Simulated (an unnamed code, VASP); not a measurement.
**Cross-check of TiSi2Te2H2 (1T-TiTe2 under H-SiSi-H chair, AC) between VASP and the unnamed code**

Wanted: the spread between two codes on one cell, functional and k mesh. Of the first pair: The structure shown is the start of the unnamed-code relaxation below; VASP solves that cell, so the two are compared at the walk's first step.

Main program and level: unnamed code; plane waves, with VASP 6.6.1 beside it; LDA.

## Step 1: The starting structure

The cell holds 7 atoms: 2 Te, 1 Ti, 2 H and 2 Si. Its edges and angles: a = 3.707 Å, b = 3.706 Å, c = 51.156 Å, α = 90.0°, β = 90.0°, γ = 120.0°. Vacuum lies along c.

## Step 2: unnamed code: relaxation, LDA

The unnamed code runs on its default PAW (the set named soft_2) files.

The two programs are compared at the cell with which this relaxation starts, whose forces are those of its first step.

Contents of input.yaml:

```yaml
crystal:
  lattice:
    - [3.7065, 0.0, 0.0]
    - [-1.85325, 3.2099231591, 0.0]
    - [0.0, 0.0, 51.1559216553]
  atoms:
    - { symbol: Te, position: [0.6666666667, 0.3333333333, 0.4017130243] }
    - { symbol: Ti, position: [0.0, 0.0, 0.4376416279] }
    - { symbol: Te, position: [0.3333333333, 0.6666666667, 0.4735702314] }
    - { symbol: H, position: [0.3333333333, 0.6666666667, 0.5283048527] }
    - { symbol: Si, position: [0.3333333333, 0.6666666667, 0.5560631249] }
    - { symbol: Si, position: [0.0, 0.0, 0.5705287034] }
    - { symbol: H, position: [0.0, 0.0, 0.5982869757] }
  periodic: [true, true, false]
kpoints:
  mp_grid: { grid: [12, 12, 1] }
hamiltonian:
  xc: lda
scf:
  occupations: { method: fermi_dirac, width: 0.05 }
  convergence: { dr2_threshold: 1.0e-09 }
relax:
  f_tol: 0.004
  max_steps: 90
  cell: {}
output:
  write_potential: true
  write_density: true
  volumetric_format: npy
```

On the command line:

```console
> dft run input.yaml --threads 4 --pin off --max-ram 6144MiB --backend cpu --events-out ev --progress --plain --runs-dir out
```

Numbers of over 12 decimals in the logs are rounded to 6 here.

Log:

```text
Warning: relax.cell: scf.convergence.dr2_threshold = 1e-9 eV is looser than the 1.7402546024e-10 eV advised for a relaxation that steers and ends on the stress (1e-10 eV for each atom of the cell: 7, times the square of relax.cell.stress_2d_tol = 0.05 N/m over 20.1 Å (the atoms' height at the walk's start and 5 Å past either face), 2.493e-2 GPa, over a crystal's default 0.05). What an SCF threshold leaves in a stress goes as its square root, and in the free energy as the threshold itself, and one threshold admits the most on a small cell: [figures from the program's tests cut] Set scf.convergence.dr2_threshold to 1.7402546024e-10 eV or tighter. [rest of the remark cut]
Engine: dft, x86_64-unknown-linux-gnu
Pseudopotentials: kind: paw
Pseudopotential: Te, paw, valence charge 16, recommended cutoff 420 eV (normal), Te.paw
Pseudopotential: Ti, paw, valence charge 12, recommended cutoff 420 eV (normal), Ti.paw
Pseudopotential: H, paw, valence charge 1, recommended cutoff 420 eV (normal), H.paw
Pseudopotential: Si, paw, valence charge 4, recommended cutoff 420 eV (normal), Si.paw
Functional definition: SPW92
  exchange = slater_x
  correlation = pw_c
Crystal: 7 atoms, lattice volume = 608.632 Å³
Basis set: ecut = 420 eV, 11919 PW (Γ)
Bands: 34, of which v1, the nominal top of the filled ones, is band 27 counted from 1 (26 counted from 0)
Symmetry: 6 space group operations
Space group: P3m1 (ITA 156), of the structure as read, at distance tolerance 8.5e-5 Å
k-points: 19 of 144 (time reversal used)
Non-local potential: Te, projectors of the file, l = 0: 2, l = 1: 2, l = 2: 2, l = 3: 2
Non-local potential: Ti, projectors of the file, l = 0: 3, l = 1: 2, l = 2: 3, l = 3: 1
Non-local potential: H, projectors of the file, l = 0: 2, l = 1: 1
Non-local potential: Si, projectors of the file, l = 0: 2, l = 1: 2, l = 2: 2
PAW form: soft (Blöchl's): semilocal exchange-correlation on the pseudo side does not see the compensation charge
PAW frozen core: Te, regenerated for the run's functional, and the local potential with it (the file was generated under x = pbe(κ = 0.804, μ = 0.219515), c = pbe(β = 0.066725))
PAW frozen core: Ti, regenerated for the run's functional, and the local potential with it (the file was generated under x = pbe(κ = 0.804, μ = 0.219515), c = pbe(β = 0.066725))
PAW frozen core: Si, regenerated for the run's functional, and the local potential with it (the file was generated under x = pbe(κ = 0.804, μ = 0.219515), c = pbe(β = 0.066725))
PAW one-centre angular grid: Te, 590 points (default); XC on 64 Gauss nodes
PAW one-centre angular grid: Ti, 590 points (default); XC on 64 Gauss nodes
PAW one-centre angular grid: H, 110 points (default); XC on 64 Gauss nodes
PAW one-centre angular grid: Si, 110 points (default); XC on 64 Gauss nodes
Initial density: superposition of atomic densities (neutral atoms: chi_scale 0, normalization atom), corrected by the library's trained network
Initial wavefunctions: pseudopotential atomic-orbital guess
Functional: x = slater, c = lda
SCF iter   1: F=—  HF=-17354.438687 eV  |F-HF|=—  |Δ(HF+E_count)|=         —  Δρ=3.25e-3  dr2=5.71e-2  ethr=1.77e-3  ⟨swp⟩=15.2  Hψ=4503  notcnv=0
preconditioner: auto → LDOS  [metal: Δε(μ)=0.062 eV  Ē_g=6.815 eV  σ=0.050 eV  W_gap=0.30  n_scr=28 (ndim 8)  ℏωp=7.7 eV  f_vac=0.743  D(μ)=1.50/eV (n_scr^D=10)  β→1.0]
SCF iter   2: F=—  HF=-17354.438705 eV  |F-HF|=—  |Δ(HF+E_count)|=   1.77e-5  Δρ=2.28e-3  dr2=2.57e-1  ethr=1.06e-4  ⟨swp⟩=3.9  Hψ=1496  notcnv=0  defer=12
SCF iter   3: F=—  HF=-17354.424827 eV  |F-HF|=—  |Δ(HF+E_count)|=   1.39e-2  Δρ=5.03e-4  dr2=6.22e-3  ethr=1.06e-4  ⟨swp⟩=3.4  Hψ=1016  notcnv=0  defer=12
SCF iter   4: F=—  HF=-17354.426070 eV  |F-HF|=—  |Δ(HF+E_count)|=   1.24e-3  Δρ=5.43e-4  dr2=1.33e-2  ethr=1.15e-5  ⟨swp⟩=3.6  Hψ=1432  notcnv=0  defer=11
SCF iter   5: F=—  HF=-17354.424022 eV  |F-HF|=—  |Δ(HF+E_count)|=   2.05e-3  Δρ=2.41e-4  dr2=2.22e-3  ethr=1.15e-5  ⟨swp⟩=2.3  Hψ=794  notcnv=0  defer=11
SCF iter   6: F=—  HF=-17354.423601 eV  |F-HF|=—  |Δ(HF+E_count)|=   4.21e-4  Δρ=6.58e-5  dr2=1.54e-4  ethr=4.11e-6  ⟨swp⟩=2.8  Hψ=881  notcnv=0  defer=11
SCF iter   7: F=—  HF=-17354.423573 eV  |F-HF|=—  |Δ(HF+E_count)|=   2.73e-5  Δρ=1.20e-5  dr2=1.00e-5  ethr=2.84e-7  ⟨swp⟩=3.0  Hψ=940  notcnv=0  defer=11
[...]
SCF 6 converged in 7 iterations: F = -17354.742106 eV  dr2 = 1.79e-11
relax step   6: F+E_penalty+E_count = -17354.74210585 eV  Δ(F+E_penalty+E_count) = +6.277e-6 eV  max|allowed force component| = 1.238e-3 eV/Å  Δτ_max = 0.0015 Å  P = -0.001 N/m  Ω = 620.458 Å³  energy of the carried Pulay correction = -1.077e-3 eV  fix = [c, alpha, beta]  reactions: c -0.000 N/m  (7 SCF iters, accepted)
Initial wavefunctions: pseudopotential atomic-orbital guess (no wavefunctions were taken with the density)
iter 1 solved again at ethr=5.52e-7 eV; its pass at ethr=3.10e-3 eV (dr2=2.98e-4 eV) is discarded
SCF iter   1: F=—  HF=-17354.741296 eV  |F-HF|=—  |Δ(HF+E_count)|=         —  Δρ=8.06e-5  dr2=1.08e-6  ethr=5.52e-7  ⟨swp⟩=5.3  Hψ=6761  notcnv=0
preconditioner: auto → LDOS  [metal: Δε(μ)=0.057 eV  Ē_g=6.834 eV  σ=0.050 eV  W_gap=0.28  n_scr=28 (ndim 8)  ℏωp=7.6 eV  f_vac=0.741  D(μ)=1.38/eV (n_scr^D=10)  β→1.0]
SCF iter   2: F=—  HF=-17354.743215 eV  |F-HF|=—  |Δ(HF+E_count)|=   1.92e-3  Δρ=7.83e-6  dr2=1.01e-6  ethr=2.00e-9  ⟨swp⟩=3.9  Hψ=1573  notcnv=0
SCF iter   3: F=—  HF=-17354.743204 eV  |F-HF|=—  |Δ(HF+E_count)|=   1.10e-5  Δρ=5.12e-6  dr2=5.15e-7  ethr=1.87e-9  ⟨swp⟩=3.5  Hψ=1279  notcnv=0
SCF iter   4: F=—  HF=-17354.743215 eV  |F-HF|=—  |Δ(HF+E_count)|=   1.09e-5  Δρ=1.90e-6  dr2=5.78e-8  ethr=9.53e-10  ⟨swp⟩=2.1  Hψ=748  notcnv=0
SCF iter   5: F=—  HF=-17354.743215 eV  |F-HF|=—  |Δ(HF+E_count)|=   3.95e-8  Δρ=6.76e-7  dr2=2.42e-8  ethr=1.07e-10  ⟨swp⟩=3.1  Hψ=1022  notcnv=0
SCF iter   6: F=-17354.743215 eV  HF=-17354.743215 eV  |F-HF|=8.70e-8  |Δ(HF+E_count)|=   8.60e-8  Δρ=1.73e-7  dr2=9.38e-10  ethr=1.85e-12  ⟨swp⟩=14.8  Hψ=5661  notcnv=0
SCF 7 converged in 6 iterations: F = -17354.743215 eV  dr2 = 9.38e-10
relax step   7: F+E_penalty+E_count = -17354.74321469 eV  Δ(F+E_penalty+E_count) = -1.109e-3 eV  max|allowed force component| = 1.102e-3 eV/Å  Δτ_max = 0.0000 Å  P = +0.008 N/m  Ω = 620.458 Å³  fix = [c, alpha, beta]  reactions: c +0.000 N/m  stress off target by 7.97e-3 N/m on what of the cell is left free  SCF on the basis re-selected at this cell (its energy is not comparable with the rows above)  (6 SCF iters)
basis re-selected at this cell: Δ(F+E_penalty+E_count) = -1.109e-3 eV, ΔP = +0.009 N/m vs the last step (what re-selecting the basis moved, of the pressure what is left beyond the Pulay correction that the steps carried, after the strain that the cell walked since its last selection, with what the two solves' SCF thresholds leave and, on support functions, any second-order correction that the steps lacked; it is no measure of the basis error at this ecutwfc). The dense FFT grid was sized anew with the basis: this SCF ran on 27×27×360 points, the steps before it on 25×25×360, so part of this shift can come from that change (see relax.cell in the input reference). [rest of the remark cut]
WARN: The output density's exchange-correlation potential varies sharply where the density is thin. Do not read a vacuum level from v_tot or v_xc, or from such a field of the output density. On a cell that repeats whose density bears no net charge and no dipole along the vacuum's axis use v_es (v_loc + v_h of the components); under efield.dipole_correction with no amplitude use v_es + v_field, which holds any externa [...]
SCF converged after 6 iterations
Free energy (F): -17354.743215 eV
Harris-Foulkes:  -17354.743215 eV  (|F-HF|=8.70e-8)
Internal energy: -17354.731847 eV  (E = F + TS)
E sigma→0 (E₀):  -17354.737531 eV
Entropy (-TS):   -0.011368 eV (-1.624 meV/atom)
Fermi energy:    -5.041945 eV
--- Per-component energies (eV) ---
  E_band       = -1430.964680
  E_kinetic    = 744.161285
  E_local      = -212413.094318  (includes V_loc(G=0)·N_el)
  E_nonlocal   = -539.015236
  E_hartree    = 106085.006966
  E_xc         = -471.499844
  E_vxc        = -448.473692  (∫ρ·V_xc dr)
  E_paw        = -10993.065764  (= ΣΔE_a)
  E_vpaw       = -944.548093  (= ΣTr[D̂ρ^β])
  E_aug_tail   = -0.002546  (compensation charges beyond the density's cutoff)
  E_ewald      = 100230.925677
  E_core_change = 1.851934  (= ΣΔE_core)
  E_smearing   = -0.011368  (= −TS)
  E_closure    = 0.000000  (closes the sum)
  Σ components = -17354.743215   (vs F -17354.743215, Δ=0.00e0)
--- Forces (eV/Å), atoms counted from 1 ---
  atom   1  Te     0.00000000     0.00000000    -0.00037311
  atom   2  Ti     0.00000000    -0.00000000     0.00061850
  atom   3  Te     0.00000000    -0.00000000    -0.00011778
  atom   4  H      0.00000000    -0.00000000     0.00067725
  atom   5  Si     0.00000000     0.00000000     0.00113640
  atom   6  Si     0.00000000    -0.00000000    -0.00081052
  atom   7  H      0.00000000     0.00000000    -0.00089263
  max |Σ_I F_I| component: 2.38e-4 eV/Å
--- 2D stress c σ (N/m, compression-positive) ---
        0.007971      -0.000000      -0.000000
        0.000000       0.007971       0.000000
       -0.000000       0.000000       0.000000
  P = ½ c Tr σ = 0.0080 N/m
--- Band table (eV; the first three rows and the last of 19) ---
  k-point 0: bands = [... 23 lower, -5.0790, -5.0790, -4.6450, -4.6450, -4.4676, -3.8826, -3.8826, -2.5557, ... 3 higher]
  k-point 1: bands = [... 23 lower, -5.7410, -5.2554, -5.1059, -4.8802, -4.5551, -3.8426, -3.7220, -2.2029, ... 3 higher]
  k-point 2: bands = [... 23 lower, -6.2482, -5.7427, -5.6469, -5.2676, -4.6682, -3.7612, -3.5629, -2.5817, ... 3 higher]
  k-point 18: bands = [... 23 lower, -8.3637, -7.6991, -6.9169, -6.8594, -4.0709, -3.7954, -3.7924, -2.5178, ... 3 higher]
  the weakly bound empty levels are not read free of the cell's end (no_gap_told)
--- Relaxed structure (6 steps of the walk, 6 accepted, 1 SCFs on fresh bases) ---
  F+E_penalty+E_count = -17354.74321469 eV   max|allowed force component| = 1.102e-3 eV/Å   (the final SCF, on the basis selected at the relaxed cell)
  cell:  # Å, volume = 620.4579 Å³
    - [3.742337, 0, 0]
    - [-1.871168, 3.240959, 0]
    - [0, 0, 51.1559216553]
  atoms:
    - { symbol: Te, position: [0.666667, 0.333333, 0.403384] }
    - { symbol: Ti, position: [-4.540055169872147e-17, -4.79869778568957e-17, 0.436313] }
    - { symbol: Te, position: [0.333333, 0.666667, 0.469163] }
    - { symbol: H, position: [0.333333, 0.666667, 0.527376] }
    - { symbol: Si, position: [0.333333, 0.666667, 0.556840] }
    - { symbol: Si, position: [-3.9228005241455544e-17, -4.6429866799576987e-17, 0.571840] }
    - { symbol: H, position: [-3.550094528407907e-17, -4.548966386856637e-17, 0.601193] }
```

Run time: 57 s. Hardware: 4 threads of Intel Xeon Platinum 8488C (Sapphire Rapids), shared host; peak memory 1.1 GiB.

In the SCF lines HF is the Harris–Foulkes energy and dr2 the Hartree energy of the density residual, in eV; the loop may stop once dr2 is under the threshold and the program's other checks hold. Hψ counts applications of the Hamiltonian.

(Continued in part 2 of 2.)

[Lines on the potential files, build, host, timing and source positions are cut from VASP's logs without a mark.]

[Logs are printed without paths, hosts, clocks, repeated set-up lines and the standing remarks that a program may print on its own settings, such as how far it seeks lower states.]

[Hosts, paths, dates, database ids (printed as entryN), source tags and the programs' standing remarks are cut or masked in the printed files.]

[VASP runs that did not converge can be left out without a line of their own.]
